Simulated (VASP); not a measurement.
Band gaps of YN (rock salt) from VASP (PAW), without and with spin-orbit coupling. Semilocal levels are at their own relaxed cell, hybrids and mBJ at PBE's; 0.00 means no gap at that level.

The cell of the LDA run:

```xyz
2
Lattice="0.0000 2.4112 2.4112 2.4112 0.0000 2.4112 2.4112 2.4112 0.0000" Properties=species:S:1:pos:R:3 pbc="T T T"
Y      0.0000     0.0000     0.0000
N      2.4112     2.4112     2.4112
```

```tsv
level	gap without SOC (eV)	gap with SOC (eV)	shift (eV)
LDA	0.01	___	___
PBEsol	0.07	0.05	-0.02
r2SCAN	0.60	___	___
```

Task: Fill in the missing entries.

Result: 
- LDA, gap with SOC (eV): 0.00
- LDA, shift (eV): -0.01
- r2SCAN, gap with SOC (eV): 0.58
- r2SCAN, shift (eV): -0.02

Only levels that ran to the end are used. Left out are those held back, those with too coarse a band path, GW runs whose mesh misses a band edge, hybrids' fits of cells that aren't cubic and levels without matching references; a question may draw on a part of the rest.

The compound is YN in the rock salt structure.
